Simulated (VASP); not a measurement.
Computed with PBE GGA, VASP's PBE PAW potentials (set 64) (plane waves; VASP).

The input files of a VASP run:

**INCAR**
```
ALGO=Normal
EDIFF=1E-6
ENCUT=400
GGA=PE
ISIF=2
ISMEAR=1
LASPH=.True.
LCHARG=.False.
LMAXMIX=4
LREAL=.False.
LWAVE=.False.
NELM=100
PREC=Accurate
SIGMA=0.1
SYSTEM=NiSb
```

**KPOINTS**
```
Regular mesh
0
M
7 7 5
0 0 0
```

### POSCAR
```
NiSb
1
    1.9621260000    -3.4300150000     0.0000000000
    1.9621260000     3.4300150000     0.0000000000
    0.0000000000     0.0000000000     5.0886950000
Ni Sb
2 2
Direct
  0.0000000000   0.0000000000   0.5000000000
  0.0000000000   0.0000000000   0.0000000000
  0.3333330000   0.6666670000   0.2500000000
  0.6897540000   0.3564200000   0.7500000000
```

POTCAR, in this order: Ni Sb (PBE.64 set). Program: vasp_std.

Output

### OSZICAR
```
       N       E                     dE             d eps       ncg     rms          rms(c)
DAV:   1     0.151677988011E+03    0.15168E+03   -0.10650E+04  2858   0.132E+03
DAV:   2    -0.135531649731E+02   -0.16523E+03   -0.16050E+03  2877   0.296E+02
DAV:   3    -0.214415700888E+02   -0.78884E+01   -0.76131E+01  3245   0.793E+01
DAV:   4    -0.216644343747E+02   -0.22286E+00   -0.22187E+00  3222   0.129E+01
DAV:   5    -0.216711859794E+02   -0.67516E-02   -0.67499E-02  3418   0.235E+00    0.132E+01
DAV:   6    -0.241530087108E+02   -0.24818E+01   -0.34633E+01  3187   0.107E+02    0.170E+01
DAV:   7    -0.202648449125E+02    0.38882E+01   -0.12567E+01  3104   0.752E+01    0.394E+00
DAV:   8    -0.203244721739E+02   -0.59627E-01   -0.15038E+00  3952   0.108E+01    0.266E+00
DAV:   9    -0.202609787831E+02    0.63493E-01   -0.24150E-01  3206   0.885E+00    0.618E-01
DAV:  10    -0.202616915107E+02   -0.71273E-03   -0.86240E-03  3051   0.831E-01    0.465E-01
DAV:  11    -0.202613075409E+02    0.38397E-03   -0.64551E-04  3587   0.216E-01    0.138E-01
DAV:  12    -0.202611419852E+02    0.16556E-03   -0.59356E-04  4064   0.406E-01    0.282E-02
DAV:  13    -0.202611459498E+02   -0.39646E-05   -0.64071E-05  3069   0.601E-02    0.269E-02
DAV:  14    -0.202611451415E+02    0.80822E-06   -0.16843E-06  1904   0.125E-02
   1 F= -.20261145E+02 E0= -.20261927E+02  d E =0.234583E-02
```

**OUTCAR**
```
------------------------ aborting loop because EDIFF is reached ----------------------------------------
  FORCE on cell =-STRESS in cart. coord.  units (eV):
  Direction    XX          YY          ZZ          XY          YZ          ZX
  --------------------------------------------------------------------------------------
  Total        1.6944610      1.0124440      1.8053975      0.6104045      0.0000000      0.0000000
  in kB       39.6353621     23.6822126     42.2302924     14.2780522      0.0000000      0.0000000
  external PRESSURE =      35.1826224 kB  Pullay stress =       0.0000000 kB
  volume of cell :       68.50
      direct lattice vectors                 reciprocal lattice vectors
     1.962126000 -3.430015000  0.000000000     0.254825633 -0.145771957  0.000000000
     1.962126000  3.430015000  0.000000000     0.254825633  0.145771957  0.000000000
     0.000000000  0.000000000  5.088695000     0.000000000  0.000000000  0.196514037
 POSITION                                       TOTAL-FORCE (eV/Angst)
 -----------------------------------------------------------------------------------
      0.00000      0.00000      2.54435         0.311063      0.035151     -0.036852
      0.00000      0.00000      0.00000         0.311063      0.035151      0.036852
      1.96213      1.14334      1.27217         0.068599      0.056590      0.000000
      2.05273     -1.14334      3.81652        -0.690726     -0.126892      0.000000
 -----------------------------------------------------------------------------------
    total drift:                               -0.000038      0.000014     -0.000000
  FREE ENERGIE OF THE ION-ELECTRON SYSTEM (eV)
  ---------------------------------------------------
  free  energy   TOTEN  =       -20.2611451415 eV

  energy  without entropy=      -20.2634909755  energy(sigma->0) =      -20.26192709
```
(Selected blocks of OUTCAR.)

**OUTCAR**
```
 val. band max:        9.9831933142   @ k =   0.1429  -0.2857  -0.4000

 cond. band min:      10.0318427510   @ k =   0.4286   0.2857   0.0000


 Fermi energy:        10.0284580678

 k-point     1 :       0.0000    0.0000    0.0000
  band No.  band energies     occupation
      1      -2.9472      2.00000
      2       1.6837      2.00000
      3       3.8255      2.00000
      4       6.0684      2.00000
      5       6.1132      2.00000
      6       6.8620      2.00000
      7       7.4395      2.00000
      8       7.4685      2.00000
      9       7.9263      2.00000
     10       7.9324      2.00000
     11       8.7146      2.00000
     12       8.7589      2.00000
     13      10.0612      0.47683
     14      10.3780     -0.00001
     15      10.8130     -0.00000
     16      12.3514      0.00000
     17      12.5810      0.00000
     18      13.1306      0.00000
     19      14.1160      0.00000

 k-point     2 :       0.1429    0.0000    0.0000
  band No.  band energies     occupation
      1      -2.6918      2.00000
      2       1.6480      2.00000
      3       4.1104      2.00000
      4       6.0244      2.00000
      5       6.1169      2.00000
      6       6.7654      2.00000
      7       7.2767      2.00000
      8       7.3587      2.00000
      9       7.7879      2.00000
     10       7.9757      2.00000
     11       8.7149      2.00000
     12       8.7468      2.00000
     13       9.3058      2.00000
     14       9.7169      2.00010
     15       9.9802      1.72034
     16      11.5295     -0.00000
     17      13.1951      0.00000
     18      13.5853      0.00000
     19      14.7347      0.00000

 k-point     3 :       0.0000    0.1429    0.0000
  band No.  band energies     occupation
      1      -2.6923      2.00000
      2       1.6566      2.00000
      3       4.1133      2.00000
      4       6.0329      2.00000
      5       6.1649      2.00000
      6       6.7192      2.00000
      7       7.2678      2.00000
...
```

Unless said otherwise, spin-orbit coupling is left out, though it shifts the bands of the heavy elements here.

The compound is NiSb in the NiAs type structure. The cell was not relaxed at this level, it is slightly sheared from the hexagonal shape, and atoms are displaced from their ideal sites. It is a metal: band 13 lies above the Fermi energy at Γ and below it at the next k-point. The printed valence band maximum and conduction band minimum are only the mesh levels nearest the Fermi energy, not the edges of a gap. The run is one of a series of settings (KPOINTS 7×7×5 Monkhorst-Pack mesh against the base run), some of them coarse on purpose. The run is not spin-polarised, so no magnetic state was tried.
